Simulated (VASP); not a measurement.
# Sc2GaHCNO2F in VASP: single point with PBE+D3(BJ)

Aim: the single point of Sc2GaHCNO2F with PBE+D3(BJ).

Program: VASP 6.6.1. These are calculated values, not measurements. Logs are shortened: lines on timing, memory, paths and dates and some standing lists are left out, and cuts for length are marked.

## Step 1: The cell of the first run

The cell holds a slab with vacuum, 9 atoms: a = 3.230 Å, b = 3.230 Å, c = 28.729 Å, α = 90.00°, β = 90.00°, γ = 120.00°.

## Step 2: Single point, PBE+D3(BJ)

The input, INCAR:

```
PREC = Accurate
ENCUT = 520
EDIFF = 1E-6
ISMEAR = -1
SIGMA = 0.05
LREAL = False
LASPH = True
NELM = 80
ALGO = Normal
ISIF = 2
LWAVE = False
LCHARG = False
LDIPOL = True
IDIPOL = 3
DIPOL = 0.5 0.5 0.498
GGA = PE
IVDW = 12
EFIELD = -0.1
NBANDS = 42
```

The input, KPOINTS:

```
Automatic mesh
0
Gamma
  12 12 1
```

The input, POSCAR:

```
Sc2GaHCNO2F
1.0
    3.2295339179      0.0000000000      0.0000000000
   -1.6147669590      2.7968584153      0.0000000000
    0.0000000000      0.0000000000     28.7287829359
H N Ga F O Sc C
1 1 1 1 2 2 1
Direct
    0.6666666667      0.3333333333      0.3133106921
    0.6666666667      0.3333333333      0.3490428915
    0.3333333333      0.6666666667      0.3717014622
    0.3333333333      0.6666666667      0.4324715542
    0.6666666667      0.3333333333      0.5192094276
    0.0000000000      0.0000000000      0.6866386145
    0.0000000000      0.0000000000      0.5436931272
    0.6666666667      0.3333333333      0.6606942865
    0.3333333333      0.6666666667      0.6026328288
```

Potentials or basis: VASP PAW PBE potentials, release 64 (H, N, Ga_d, F, O, Sc_sv, C).

Launch:

```bash
$ cat potpaw_PBE.64/H/POTCAR potpaw_PBE.64/N/POTCAR potpaw_PBE.64/Ga_d/POTCAR potpaw_PBE.64/F/POTCAR potpaw_PBE.64/O/POTCAR potpaw_PBE.64/Sc_sv/POTCAR potpaw_PBE.64/C/POTCAR > POTCAR
$ mpirun -np 1 vasp_std > vasp.out
```

OUTCAR:

```text
PREC = Accurate
   ENCUT = 520
   EDIFF = 1E-6
   ISMEAR = -1
   LREAL = False
   LASPH = True
   NELM = 80
   ISIF = 2
   GGA = PE
   IVDW = 12
 IVDW          = 12

 ion  position               nearest neighbor table
   1  0.667  0.333  0.313-   2 1.03
   2  0.667  0.333  0.349-   1 1.03   3 1.97   3 1.97   3 1.97
   3  0.333  0.667  0.372-   4 1.75   2 1.97   2 1.97   2 1.97
   4  0.333  0.667  0.432-   3 1.75
   5  0.667  0.333  0.519-   7 1.99   7 1.99   7 1.99
   6  0.000  0.000  0.687-   8 2.01   8 2.01   8 2.01
   7  0.000  0.000  0.544-   5 1.99   5 1.99   5 1.99   9 2.52   9 2.52   9 2.52
   8  0.667  0.333  0.661-   6 2.01   6 2.01   6 2.01   9 2.50   9 2.50   9 2.50
   9  0.333  0.667  0.603-   8 2.50   8 2.50   8 2.50   7 2.52   7 2.52   7 2.52

  LATTYP: Found a hexagonal cell.
 ALAT       =     3.2295339179
 C/A-ratio  =     8.8956436645

  Lattice vectors:

 A1 = (   3.2295339179,   0.0000000000,   0.0000000000)
 A2 = (  -1.6147669590,   2.7968584153,   0.0000000000)
 A3 = (   0.0000000000,   0.0000000000,  28.7287829359)

Analysis of symmetry for initial positions (statically):
=====================================================================
 Subroutine PRICEL returns:
 Original cell was already a primitive cell.

 Routine SETGRP: Setting up the symmetry group for a
 hexagonal supercell.

 Subroutine GETGRP returns: Found  6 space group operations
 (whereof  6 operations were pure point group operations)
 out of a pool of 24 trial point group operations.

The static configuration has the point symmetry C_3v.

Analysis of symmetry for dynamics (positions and initial velocities):
=====================================================================
 An external electric field (EFIELD) may reduce the allowed symmetry operations
 Subroutine PRICEL returns:
 Original cell was already a primitive cell.

 Routine SETGRP: Setting up the symmetry group for a
 hexagonal supercell.

 Subroutine GETGRP returns: Found  6 space group operations
 (whereof  6 operations were pure point group operations)
 out of a pool of 24 trial point group operations.

The dynamic configuration has the point symmetry C_3v.

 Subroutine INISYM returns: Found  6 space group operations
 (whereof  6 operations are pure point group operations),
 and found     1 'primitive' translations

----------------------------------------------------------------------------------------

                                     Primitive cell

  volume of cell :     259.4941

  direct lattice vectors                    reciprocal lattice vectors
     3.229533918  0.000000000  0.000000000     0.309642204  0.178772010  0.000000000
    -1.614766959  2.796858415  0.000000000     0.000000000  0.357544020  0.000000000
     0.000000000  0.000000000 28.728782936     0.000000000  0.000000000  0.034808297

  length of vectors
     3.229533918  3.229533918 28.728782936     0.357544020  0.357544020  0.034808297

  position of ions in fractional coordinates (direct lattice)
     0.666666667  0.333333333  0.313310692
     0.666666667  0.333333333  0.349042891
     0.333333333  0.666666667  0.371701462
     0.333333333  0.666666667  0.432471554
     0.666666667  0.333333333  0.519209428
     0.000000000  0.000000000  0.686638614
     0.000000000  0.000000000  0.543693127
     0.666666667  0.333333333  0.660694286
     0.333333333  0.666666667  0.602632829

  ion indices of the primitive-cell ions
   primitive index   ion index
                 1           1
                 2           2
                 3           3
                 4           4
                 5           5
                 6           6
                 7           7
                 8           8
                 9           9

----------------------------------------------------------------------------------------

 KPOINTS: Automatic mesh

Automatic generation of k-mesh.
 Grid dimensions read from file:
 generate k-points for:   12   12    1

 Generating k-lattice:

  Cartesian coordinates                     Fractional coordinates (reciprocal lattice)
     0.025803517  0.014897667  0.000000000     0.083333333  0.000000000  0.000000000
     0.000000000  0.029795335  0.000000000     0.000000000  0.083333333  0.000000000
     0.000000000  0.000000000  0.034808297     0.000000000  0.000000000  1.000000000

  Length of vectors
     0.029795335  0.029795335  0.034808297

  Shift w.r.t. Gamma in fractional coordinates (k-lattice)
     0.000000000  0.000000000  0.000000000

 Subroutine IBZKPT returns following result:
 ===========================================

 Found     19 irreducible k-points:

 Following reciprocal coordinates:
            Coordinates               Weight
  0.000000  0.000000  0.000000      1.000000
  0.083333  0.000000  0.000000      6.000000
  0.166667  0.000000  0.000000      6.000000
  0.250000  0.000000  0.000000      6.000000
  0.333333  0.000000  0.000000      6.000000
  0.416667  0.000000  0.000000      6.000000
[... 11 lines left out ...]
  0.333333  0.250000  0.000000     12.000000
  0.333333  0.333333  0.000000      2.000000
   k-points           NKPTS =     19   k-points in BZ     NKDIM =     19   number of bands    NBANDS=     42
   number of dos      NEDOS =    301   number of ions     NIONS =      9
   total plane-waves  NPLWV = 124416
   dimension x,y,z NGX =    24 NGY =   24 NGZ =  216
   dimension x,y,z NGXF=    48 NGYF=   48 NGZF=  432
   ions per type =               1   1   1   1   2   2   1
   NGX,Y,Z   is equivalent  to a cutoff of  12.35, 12.35, 12.50 a.u.
   NGXF,Y,Z  is equivalent  to a cutoff of  24.71, 24.71, 25.00 a.u.
 SYSTEM =  unknown system
   PREC   = accura    normal or accurate (medium, high low for compatibility)
   ISTART =      0    job   : 0-new  1-cont  2-samecut
   ICHARG =      2    charge: 1-file 2-atom 10-const
   ISPIN  =      1    spin polarized calculation?
   LNONCOLLINEAR =      F non collinear calculations
   LSORBIT =      F    spin-orbit coupling
   LASPH  =      T    aspherical Exc in radial PAW
   ENCUT  =  520.0 eV  38.22 Ry    6.18 a.u.   6.00  6.00 53.42*2*pi/ulx,y,z
   NELM   =     80;   NELMIN=  2; NELMDL= -5     # of ELM steps
   EDIFF  = 0.1E-05   stopping-criterion for ELM
   LREAL  =      F    real-space projection
   EDIFFG = 0.1E-04   stopping-criterion for IOM
   NSW    =      0    number of steps for IOM
   IBRION =     -1    ionic relax: 0-MD 1-quasi-New 2-CG
   NFREE  =      0    steps in history (QN), initial steepest desc. (CG)
   ISIF   =      2    stress and relaxation
   ISYM   =      2    0-nonsym 1-usesym 2-fastsym
   POTIM  = 0.5000    time-step for ionic-motion
   TEBEG  =    0.0;   TEEND  =   0.0 temperature during run
   PSTRESS=    0.0 pullay stress
   NELECT =      64.0000    total number of electrons
   NUPDOWN=      -1.0000    fix difference up-down
   EMIN   =  10.00;   EMAX   =-10.00  energy-range for DOS
   EFERMI =   0.00;   METHOD = LEGACY
   ISMEAR =    -1;   SIGMA  =   0.05  broadening in eV -4-tet -1-fermi 0-gaus
   EFERMI_NEDOS =   21; number of points for ismear=-14 and -15
   IALGO  =     38    algorithm
   IMIX   =      4    mixing-type and parameters
     AMIX     =   0.40;   BMIX     =  1.00
     AMIX_MAG =   1.60;   BMIX_MAG =  1.00
  volume/ion in A,a.u.               =      28.83       194.57
  Fermi-wavevector in a.u.,A,eV,Ry     =   1.026658  1.940102 14.340893  1.054026
  Thomas-Fermi vector in A             =   2.160562
   LORBIT       =      0    0 simple, 1 ext, 2 COOP (PROOUT), +10 PAW based schemes
   GGA     = PE    functional components
   LHFCALC =     F    Hartree Fock is set to
   AEXX    =    0.0000 exact exchange contribution
   IVDW    =    12    specifies the selected vdW correction
   LEPSILON=     F    determine dielectric tensor
   LRPA    =     F    only Hartree local field effects (RPA)
 non-spin polarized calculation
  energy-cutoff  :      520.00
  volume of cell :      259.49
 maximum number of plane-waves:      7068
   NGX = 13   NGY = 13   NGZ =107

 number of electron      64.0000007 magnetization

 dipolmoment           0.000000      0.000000      0.157482 electrons x Angstroem

 Free energy of the ion-electron system (eV)
  ---------------------------------------------------
  ext. energy  EPLUGINS =         0.00000000
  ---------------------------------------------------
  free energy    TOTEN  =       -60.83336182 eV

  energy without entropy =      -60.80407315  energy(sigma->0) =      -60.81871748

 E-fermi :  -1.0892     XC(G=0):  -4.8666

 val. band max:       -1.1240079218   @ k =   0.1667   0.1667   0.0000
 cond. band min:      -1.0844098888   @ k =   0.0833   0.0000   0.0000
 fundamental gap:      0.0395980330
 Fermi energy:        -1.0892275246

 k-point     1 :       0.0000    0.0000    0.0000
  band No.  band energies     occupation
      1     -49.0213      2.00000
      2     -48.9269      2.00000
      3     -27.7881      2.00000
      4     -27.6746      2.00000
      5     -27.4828      2.00000
      6     -27.4828      2.00000
[... 34 lines left out ...]
     41       3.4168      0.00000
     42       3.4223      0.00000

 k-point     2 :       0.0833    0.0000    0.0000
  band No.  band energies     occupation
      1     -49.0172      2.00000
      2     -48.9228      2.00000
      3     -27.7828      2.00000
      4     -27.6726      2.00000
      5     -27.5228      2.00000
      6     -27.4901      2.00000
[... 754 lines left out ...]
     41       4.2778      0.00000
     42       4.3321      0.00000

 k-point    19 :       0.3333    0.3333    0.0000
  band No.  band energies     occupation
      1     -48.9526      2.00000
      2     -48.8569      2.00000
      3     -28.0146      2.00000
      4     -27.9526      2.00000
      5     -27.7740      2.00000
      6     -27.6872      2.00000
[... 34 lines left out ...]
     41       4.2357      0.00000
     42       4.2923      0.00000

------------------------ aborting loop because EDIFF is reached ----------------------------------------

 vacuum level on the upper side and lower side of the slab       (xc-potential included)         2.765        -3.208

 Edisp (eV)   -1.32160

 E8    (eV) :    -0.5424

  FORCE on cell =-STRESS in cart. coord.  units (eV):
  Direction    XX          YY          ZZ          XY          YZ          ZX
  --------------------------------------------------------------------------------------
  -------------------------------------------------------------------------------------
  Total       0.45310     0.45310     0.34150    -0.00000     0.00000    -0.00000
  in kB       2.79753     2.79753     2.10853    -0.00000     0.00000    -0.00000
  external pressure =        2.57 kB  Pullay stress =        0.00 kB

 VOLUME and BASIS-vectors are now :
 -----------------------------------------------------------------------------
  energy-cutoff  :      520.00
  volume of cell :      259.49
      direct lattice vectors                 reciprocal lattice vectors
     3.229533918  0.000000000  0.000000000     0.309642204  0.178772010  0.000000000
    -1.614766959  2.796858415  0.000000000     0.000000000  0.357544020  0.000000000
     0.000000000  0.000000000 28.728782936     0.000000000  0.000000000  0.034808297

 POSITION                                       TOTAL-FORCE (eV/Angst)
 -----------------------------------------------------------------------------------
      1.61477      0.93229      9.00103        -0.000000      0.000000     -0.015914
      1.61477      0.93229     10.02758        -0.000000      0.000000     -0.013396
     -0.00000      1.86457     10.67853         0.000000     -0.000000     -0.115994
     -0.00000      1.86457     12.42438        -0.000000      0.000000      0.146793
      1.61477      0.93229     14.91625        -0.000000      0.000000     -0.081565
      0.00000      0.00000     19.72629        -0.000000      0.000000      0.092057
      0.00000      0.00000     15.61964        -0.000000      0.000000      0.064799
      1.61477      0.93229     18.98094        -0.000000      0.000000     -0.078233
     -0.00000      1.86457     17.31291        -0.000000      0.000000      0.001453
 -----------------------------------------------------------------------------------
    total drift:                               -0.000001     -0.000003      0.001289

  FREE ENERGIE OF THE ION-ELECTRON SYSTEM (eV)
  ---------------------------------------------------
  free  energy   TOTEN  =       -62.1549616810 eV

  energy  without entropy=      -62.1256730026  energy(sigma->0) =      -62.14031734

 vacuum level on the upper side and lower side of the slab         5.926        -0.112
```

It took 7.3 min on 1 thread of Intel Xeon Platinum 8375C at 2.90GHz (Ice Lake), shared host; peak memory 0.54 GiB.

What came out:

```yaml
Free_energy: -62.1550 eV
Largest_force: 0.147 eV/Å
Band_gap_on_the_k_mesh: zero (bands 32 and 33 overlap by 1.20 eV)
Dispersion_energy_per_atom: -0.147 eV
```

Forces on the atoms (eV/Å):
```
H    0.000  0.000 -0.016
N    0.000  0.000 -0.013
Ga   0.000  0.000 -0.116
F    0.000  0.000  0.147
O    0.000  0.000 -0.082
O    0.000  0.000  0.092
Sc   0.000  0.000  0.065
Sc   0.000  0.000 -0.078
C    0.000  0.000  0.001
```

The gap in the log of VASP goes by the Fermi energy; the results here count the filled bands.